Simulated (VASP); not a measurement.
## Driving VASP from ASE on Selenium

Do runs on Selenium driven from ASE scripts give what the hand-typed input gives? All runs use PBE. The start is a cell from a database of measured crystal structures.

Method: PBE; plane waves and PAW (Se), in VASP 6.6.1.

## (1) Set-up

Symmetry: P3_121, No. 152, trigonal system. The conventional cell has a = 4.366 Å, b = 4.366 Å, c = 4.954 Å, α = 90.00°, β = 90.00°, γ = 120.00°. Se has 2 Se at 2.37 Å nearest.

## (2) Reference run

A single point gives energy, forces and stress at these settings. PBE, the usual starting point, adds the gradient of the density.

INCAR reads:

```
SYSTEM = Se
PREC = Accurate
ENCUT = 400
EDIFF = 1E-06
NELM = 100
ISMEAR = -1
SIGMA = 0.05
LREAL = .FALSE.
ALGO = Normal
GGA = PE
NBANDS = 15
LORBIT = 11
LWAVE = .FALSE.
LCHARG = .FALSE.
KPAR = 4
ISIF = 2
```

POSCAR reads:

```
Se
1.0
    4.3662000000      0.0000000000      0.0000000000
   -2.1831000000      3.7812401180      0.0000000000
    0.0000000000      0.0000000000      4.9536000000
Se
3
Direct
    0.2254000000      0.0000000000      0.3333333333
    0.0000000000      0.2254000000      0.6666666667
    0.7746000000      0.7746000000      0.0000000000
```

KPOINTS reads:

```
Automatic mesh
0
Gamma
6 6 5
0 0 0
```

The projector-augmented-wave data sets are Se (PBE family, release 64).

Launch:

```bash
$ mpirun -np 4 vasp_std
```

Log:

```text
[banner, memory and clock lines left out]
running    4 mpi-ranks, on    1 nodes
 distrk:  each k-point on    1 cores,    4 groups
 distr:  one band on    1 cores,    1 groups

 POSCAR found type information on POSCAR Se
 POSCAR found :  1 types and       3 ions
 LDA part: xc-table for (Slater+PW92), standard interpolation
 POSCAR, INCAR and KPOINTS ok, starting setup
 FFT: planning ... GRIDC
 FFT: planning ... GRID_SOFT
 FFT: planning ... GRID
 WAVECAR not read
 entering main loop
       N       E                     dE             d eps       ncg     rms          rms(c)
DAV:   1     0.733670570813E+02    0.73367E+02   -0.61704E+03   810   0.803E+02
DAV:   2    -0.599309554452E+01   -0.79360E+02   -0.76055E+02  1113   0.149E+02
DAV:   3    -0.105168833576E+02   -0.45238E+01   -0.45089E+01   943   0.411E+01
DAV:   4    -0.105474569703E+02   -0.30574E-01   -0.30569E-01  1097   0.407E+00
DAV:   5    -0.105476933789E+02   -0.23641E-03   -0.23640E-03   992   0.344E-01    0.704E+00
DAV:   6    -0.104773072340E+02    0.70386E-01   -0.40571E-02   985   0.130E+00    0.433E+00
DAV:   7    -0.104541605949E+02    0.23147E-01   -0.79455E-02   971   0.180E+00    0.209E-01
DAV:   8    -0.104534809723E+02    0.67962E-03   -0.92557E-03   936   0.614E-01    0.112E-01
DAV:   9    -0.104536081903E+02   -0.12722E-03   -0.33551E-04  1139   0.120E-01    0.333E-02
DAV:  10    -0.104536496735E+02   -0.41483E-04   -0.51616E-05   971   0.497E-02    0.748E-03
DAV:  11    -0.104536533710E+02   -0.36975E-05   -0.81259E-06  1111   0.176E-02    0.393E-03
DAV:  12    -0.104536531999E+02    0.17106E-06   -0.16293E-06   783   0.858E-03
   1 F= -.10453653E+02 E0= -.10453653E+02  d E =-.236943E-06
```

Wall time 3.2 s (4 MPI ranks of Intel Xeon 6975P-C (Granite Rapids), shared host); peak memory 0.63 GiB; 9.4 s of CPU time.

Lines that name or quote the potential files are left out of all logs, and their timing lines are given in words.

OUTCAR, selected parts (step 2):

```text
ion  position               nearest neighbor table
   1  0.225  0.000  0.333-   3 2.37   2 2.37
   2  0.000  0.225  0.667-   3 2.37   1 2.37
   3  0.775  0.775  0.000-   2 2.37   1 2.37

  LATTYP: Found a hexagonal cell.
 ALAT       =     4.3662000000
 C/A-ratio  =     1.1345334616

 Subroutine GETGRP returns: Found  6 space group operations
 (whereof  2 operations were pure point group operations)

The static configuration has the point symmetry C_2 .
 The point group associated with its full space group is D_3 .

 Found     27 irreducible k-points:

   k-points           NKPTS =     27   k-points in BZ     NKDIM =     27   number of bands    NBANDS=     15

   dimension x,y,z NGX =    28 NGY =   28 NGZ =   32
   dimension x,y,z NGXF=    56 NGYF=   56 NGZF=   64

   ENCUT  =  400.0 eV  29.40 Ry    5.42 a.u.   7.12  7.12  8.08*2*pi/ulx,y,z

   NELECT =      18.0000    total number of electrons

 k-points in reciprocal lattice and weights: Automatic mesh
   0.00000000  0.00000000  0.00000000       0.006
   0.16666667  0.00000000  0.00000000       0.033
   0.33333333  0.00000000  0.00000000       0.033
   0.50000000  0.00000000  0.00000000       0.017
   0.16666667  0.16666667  0.00000000       0.033
   0.33333333  0.16666667  0.00000000       0.067
   0.33333333  0.33333333  0.00000000       0.011
   0.00000000  0.00000000  0.20000000       0.011
   0.16666667  0.00000000  0.20000000       0.033
[...]
-0.16666667  0.50000000  0.40000000       0.067
   0.33333333  0.33333333  0.40000000       0.022

 average (electrostatic) potential at core
       1 -56.1607       2 -56.1607       3 -56.1607

 E-fermi :   3.2689

 k-point     1 :       0.0000    0.0000    0.0000
  band No.  band energies     occupation
    ...
      5      -1.1629      2.00000
      6      -1.0857      2.00000
      7       0.6315      2.00000
      8       0.6315      2.00000
      9       2.2709      2.00000
     10       4.5511      0.00000
     11       4.5511      0.00000
     12       4.8340      0.00000
     13       8.8435      0.00000
     14       9.1616      0.00000
    ...

 k-point     2 :       0.1667    0.0000    0.0000
  band No.  band energies     occupation
    ...
      5      -1.4776      2.00000
      6      -0.8972      2.00000
      7       0.6690      2.00000
      8       1.0173      2.00000
      9       2.0682      2.00000
     10       4.4670      0.00000
     11       4.5637      0.00000
     12       5.1046      0.00000
     13       8.7694      0.00000
     14       8.9794      0.00000
    ...

 k-point     3 :       0.3333    0.0000    0.0000
  band No.  band energies     occupation
    ...
      5      -1.8751      2.00000
      6      -0.9235      2.00000
      7       0.3660      2.00000
      8       0.9410      2.00000
      9       1.7652      2.00000
     10       4.5939      0.00000
     11       4.8442      0.00000
     12       6.0163      0.00000
     13       8.2764      0.00000
     14       9.3655      0.00000
    ...

  Total        1.1572559      1.1572559      2.0994296      0.0000000     -0.0000000      0.0000000
  in kB       22.6715473     22.6715473     41.1294672      0.0000000     -0.0000000      0.0000000
  external PRESSURE =      28.8241873 kB  Pullay stress =       0.0000000 kB

  energy-cutoff  :      400.00
  volume of cell :       81.78
      direct lattice vectors                 reciprocal lattice vectors
     4.366200000  0.000000000  0.000000000     0.229032110  0.132231751  0.000000000
    -2.183100000  3.781240118  0.000000000     0.000000000  0.264463501  0.000000000
     0.000000000  0.000000000  4.953600000     0.000000000  0.000000000  0.201873385

 POSITION                                       TOTAL-FORCE (eV/Angst)
 -----------------------------------------------------------------------------------
      0.98414      0.00000      1.65120         0.437321      0.000000      0.000000
     -0.49207      0.85229      3.30240        -0.218661      0.378731     -0.000000
      1.69103      2.92895      0.00000        -0.218661     -0.378731     -0.000000
 -----------------------------------------------------------------------------------
    total drift:                               -0.000000     -0.000001      0.000000

  FREE ENERGIE OF THE ION-ELECTRON SYSTEM (eV)
  ---------------------------------------------------
  free  energy   TOTEN  =       -10.4536531999 eV

  energy  without entropy=      -10.4536529630  energy(sigma->0) =      -10.45365308

 total charge
# of ion       s       p       d       tot
------------------------------------------
    1        1.513   2.183   0.058   3.753
    2        1.513   2.183   0.058   3.753
    3        1.513   2.183   0.058   3.753
--------------------------------------------------
tot          4.538   6.548   0.174  11.260

[... 3 further parts left out ...]
```

The gap is read on the k-mesh alone, so it is an upper bound where the band edges lie off the mesh. At this level the cell is under a pressure of 2.9 GPa, so at these settings it is away from equilibrium.

Numbers from this step:

* SCF cycles: 12
* electrons: 18
* bands: 15
* irreducible k-points: 27
* symmetry operations: 6
* free energy (TOTEN): -10.45 eV
* Fermi energy: 3.269 eV
* pressure: 2.882 GPa
* metallic: no
* valence top at k: -0.1667, 0.5, 0.4
* conduction bottom at k: 0, 0, 0.4
* least direct gap at k: 0.3333, 0.3333, 0.4
* gap on the k-mesh: 1.297 eV
* least direct gap on the k-mesh: 1.495 eV

Force by atom:

```tsv
atom	x (eV/Å)	y (eV/Å)	z (eV/Å)	size
Se1	0.437	0.000	0.000	0.437
Se2	-0.219	0.379	0.000	0.437
Se3	-0.219	-0.379	0.000	0.437
```

The pressure is 2.88 GPa and the largest force 0.437 eV/Å, so the cell is not at a minimum at these settings.

## (3) Total energy, forces and stress (PBE, through ASE)

The single point through ASE, with the structure read from an extended xyz file.

run.py reads:

```python
import numpy as np
from ase.calculators.vasp import Vasp
from ase.io import read
from ase.dft.bandgap import bandgap

atoms = read('Se.xyz')

calc = Vasp(
    xc='pbe',
    pp='PBE',
    prec='Accurate',
    encut=400,
    ediff=1e-06,
    nelm=100,
    ismear=-1,
    sigma=0.05,
    lreal=False,
    algo='Normal',
    nbands=15,
    lorbit=11,
    lwave=False,
    lcharg=False,
    kpar=4,
    isif=2,
    pp_version='64',
    setups={'Se': ''},
    kpts=(6, 6, 5),
    gamma=True,
    txt='vasp.out',
)
atoms.calc = calc

print("energy (eV):", round(atoms.get_potential_energy(), 6))
print("Fermi level (eV):", round(calc.get_fermi_level(), 4))
print("forces (eV/A):")
print(np.round(atoms.get_forces(), 4))
print("stress (GPa, Voigt, tension positive):", np.round(atoms.get_stress() * 160.21766, 3))
gap, p1, p2 = bandgap(calc, direct=False)
print("gap on the mesh (eV):", round(gap, 4))
```

Se.xyz reads:

```xyz
3
Lattice="4.3662000000 0.0000000000 0.0000000000 -2.1831000000 3.7812401180 0.0000000000 0.0000000000 0.0000000000 4.9536000000" Properties=species:S:1:pos:R:3 pbc="T T T"
Se     0.9841414800      0.0000000000      1.6511999998
Se    -0.4920707400      0.8522915226      3.3024000002
Se     1.6910292600      2.9289485954      0.0000000000
```

Launch:

```bash
$ export ASE_VASP_COMMAND="mpirun -np 4 vasp_std"
$ python run.py
```

Log:

```text
energy (eV): -10.453653
Fermi level (eV): 3.2689
forces (eV/A):
[[ 0.4373  0.     -0.    ]
 [-0.2187  0.3787  0.    ]
 [-0.2187 -0.3787 -0.    ]]
stress (GPa, Voigt, tension positive): [-2.267 -2.267 -4.113 -0.    -0.     0.   ]
gap on the mesh (eV): 1.2969
```

It took 4.2 s on 4 MPI ranks; peak memory 0.61 GiB; 10 s of CPU time.

ASE turned this into the INCAR:

```
ENCUT = 400.000000
SIGMA = 0.050000
EDIFF = 1.00e-06
ALGO = Normal
GGA = PE
PREC = Accurate
ISIF = 2
ISMEAR = -1
KPAR = 4
LORBIT = 11
NBANDS = 15
NELM = 100
LCHARG = .FALSE.
LWAVE = .FALSE.
LREAL = .FALSE.
```

ASE turned this into the KPOINTS:

```
KPOINTS created by Atomic Simulation Environment
0
Gamma
6 6 5
0 0 0
```

vasp.out:

```text
[... set-up lines as in an earlier step ...]
 entering main loop
       N       E                     dE             d eps       ncg     rms          rms(c)
DAV:   1     0.733670570822E+02    0.73367E+02   -0.61704E+03   810   0.803E+02
DAV:   2    -0.599309554449E+01   -0.79360E+02   -0.76055E+02  1113   0.149E+02
DAV:   3    -0.105168833575E+02   -0.45238E+01   -0.45089E+01   943   0.411E+01
[... 3 cycles as in an earlier step ...]
DAV:   7    -0.104541605948E+02    0.23147E-01   -0.79455E-02   971   0.180E+00    0.209E-01
DAV:   8    -0.104534809722E+02    0.67962E-03   -0.92557E-03   936   0.614E-01    0.112E-01
DAV:   9    -0.104536081902E+02   -0.12722E-03   -0.33551E-04  1139   0.120E-01    0.333E-02
[... 1 cycle as in an earlier step ...]
DAV:  11    -0.104536533709E+02   -0.36974E-05   -0.81259E-06  1111   0.176E-02    0.393E-03
DAV:  12    -0.104536531999E+02    0.17098E-06   -0.16293E-06   783   0.858E-03
   1 F= -.10453653E+02 E0= -.10453653E+02  d E =-.236943E-06
```

Parts of OUTCAR (step 3):

```text
 Found     27 irreducible k-points:

   NELECT =      18.0000    total number of electrons

 E-fermi :   3.2689

  Total        1.1572559      1.1572559      2.0994296      0.0000000      0.0000000      0.0000000
  in kB       22.6715476     22.6715476     41.1294668      0.0000000      0.0000000      0.0000000
  external PRESSURE =      28.8241873 kB  Pullay stress =       0.0000000 kB

 POSITION                                       TOTAL-FORCE (eV/Angst)
 -----------------------------------------------------------------------------------
      0.98414      0.00000      1.65120         0.437321      0.000000     -0.000000
     -0.49207      0.85229      3.30240        -0.218661      0.378731      0.000000
      1.69103      2.92895      0.00000        -0.218661     -0.378731     -0.000000
 -----------------------------------------------------------------------------------
    total drift:                               -0.000000     -0.000001      0.000000

  energy  without entropy=      -10.4536529629  energy(sigma->0) =      -10.45365308

[... 16 parts as in an earlier step ...]

[... 2 further parts left out ...]
```

Force by atom:

```tsv
atom	x (eV/Å)	y (eV/Å)	z (eV/Å)	size
Se1	0.437	0.000	0.000	0.437
Se2	-0.219	0.379	0.000	0.437
Se3	-0.219	-0.379	0.000	0.437
```

The energy equals that of the run typed by hand within 0.01 meV an atom.

## (4) A single point (PBE, through ASE)

The single point through ASE, with the structure read from a CIF with its space group.

run.py: that of step 3 with these lines changed.

```diff
@@ -5,3 +5,3 @@
 
-atoms = read('Se.xyz')
+atoms = read('Se.cif')
```

Se.cif reads:

```cif
data_Se
_cell_length_a 4.36620000
_cell_length_b 4.36620000
_cell_length_c 4.95360000
_cell_angle_alpha 90.00000000
_cell_angle_beta 90.00000000
_cell_angle_gamma 120.00000000
_space_group_name_H-M_alt 'P3_121'
_space_group_name_Hall 'P 31 2"'
_space_group_IT_number 152
loop_
_space_group_symop_operation_xyz
'x,y,z'
'-y,x-y,z+1/3'
'-x+y,-x,z+2/3'
'y,x,-z'
'x-y,-y,-z+2/3'
'-x,-x+y,-z+1/3'
loop_
_atom_site_label
_atom_site_type_symbol
_atom_site_symmetry_multiplicity
_atom_site_Wyckoff_symbol
_atom_site_fract_x
_atom_site_fract_y
_atom_site_fract_z
_atom_site_occupancy
Se1 Se 3 a 0.2254000000 0.0000000000 0.3333333333 1
```

Log:

```text
energy (eV): -10.453653
Fermi level (eV): 3.2689
forces (eV/A):
[[ 0.4373  0.      0.    ]
 [-0.2187  0.3787 -0.    ]
 [-0.2187 -0.3787 -0.    ]]
stress (GPa, Voigt, tension positive): [-2.267 -2.267 -4.113  0.    -0.    -0.   ]
gap on the mesh (eV): 1.2969
```

Run time: 4 s. Hardware: 4 MPI ranks; peak memory 0.62 GiB.

The INCAR that ASE wrote:

```
ENCUT = 400.000000
SIGMA = 0.050000
EDIFF = 1.00e-06
ALGO = Normal
GGA = PE
PREC = Accurate
ISIF = 2
ISMEAR = -1
KPAR = 4
LORBIT = 11
NBANDS = 15
NELM = 100
LCHARG = .FALSE.
LWAVE = .FALSE.
LREAL = .FALSE.
```

ASE turned this into the KPOINTS:

```
KPOINTS created by Atomic Simulation Environment
0
Gamma
6 6 5
0 0 0
```

VASP's own log, vasp.out:

```text
[... set-up lines as in an earlier step ...]
 entering main loop
       N       E                     dE             d eps       ncg     rms          rms(c)
DAV:   1     0.733670570815E+02    0.73367E+02   -0.61704E+03   810   0.803E+02
DAV:   2    -0.599309554467E+01   -0.79360E+02   -0.76055E+02  1113   0.149E+02
DAV:   3    -0.105168833577E+02   -0.45238E+01   -0.45089E+01   943   0.411E+01
DAV:   4    -0.105474569704E+02   -0.30574E-01   -0.30569E-01  1097   0.407E+00
DAV:   5    -0.105476933790E+02   -0.23641E-03   -0.23640E-03   992   0.344E-01    0.704E+00
DAV:   6    -0.104773072342E+02    0.70386E-01   -0.40571E-02   985   0.130E+00    0.433E+00
DAV:   7    -0.104541605953E+02    0.23147E-01   -0.79455E-02   971   0.180E+00    0.209E-01
DAV:   8    -0.104534809728E+02    0.67962E-03   -0.92557E-03   936   0.614E-01    0.112E-01
DAV:   9    -0.104536081908E+02   -0.12722E-03   -0.33551E-04  1139   0.120E-01    0.333E-02
DAV:  10    -0.104536496741E+02   -0.41483E-04   -0.51616E-05   971   0.497E-02    0.748E-03
DAV:  11    -0.104536533715E+02   -0.36974E-05   -0.81259E-06  1111   0.176E-02    0.393E-03
DAV:  12    -0.104536532005E+02    0.17102E-06   -0.16293E-06   783   0.858E-03
   1 F= -.10453653E+02 E0= -.10453653E+02  d E =-.236943E-06
```

OUTCAR, selected parts (step 4):

```text
 Found     27 irreducible k-points:

   NELECT =      18.0000    total number of electrons

 E-fermi :   3.2689

  Total        1.1572558      1.1572558      2.0994296      0.0000000      0.0000000      0.0000000
  in kB       22.6715467     22.6715467     41.1294667      0.0000000      0.0000000      0.0000000
  external PRESSURE =      28.8241867 kB  Pullay stress =       0.0000000 kB

 POSITION                                       TOTAL-FORCE (eV/Angst)
 -----------------------------------------------------------------------------------
      0.98414      0.00000      1.65120         0.437321      0.000000      0.000000
     -0.49207      0.85229      3.30240        -0.218661      0.378731     -0.000000
      1.69103      2.92895      4.95360        -0.218661     -0.378731     -0.000000
 -----------------------------------------------------------------------------------
    total drift:                               -0.000000     -0.000001      0.000000

  FREE ENERGIE OF THE ION-ELECTRON SYSTEM (eV)
  ---------------------------------------------------
  free  energy   TOTEN  =       -10.4536532005 eV

  energy  without entropy=      -10.4536529636  energy(sigma->0) =      -10.45365308

[... 16 parts as in an earlier step ...]

[... 1 further part left out ...]
```

Force by atom:

```tsv
atom	x (eV/Å)	y (eV/Å)	z (eV/Å)	size
Se1	0.437	0.000	0.000	0.437
Se2	-0.219	0.379	0.000	0.437
Se3	-0.219	-0.379	0.000	0.437
```

The energy equals that of the run typed by hand within 0.01 meV an atom.

[end of part 1 of 3]

[Lines on the potential files, build, host, timing and source positions are cut from VASP's logs without a mark.]

[Logs are printed without paths, hosts, clocks, repeated set-up lines and the standing remarks that a program may print on its own settings, such as how far it seeks lower states.]

[Hosts, paths, dates, database ids (printed as entryN), source tags and the programs' standing remarks are cut or masked in the printed files.]

[A measured line is paired with the nearest computed mode of its activity, which favours agreement.]

[In band tables of VASP the shares of atoms and orbitals are scaled to a sum of 1 inside the atoms' spheres.]
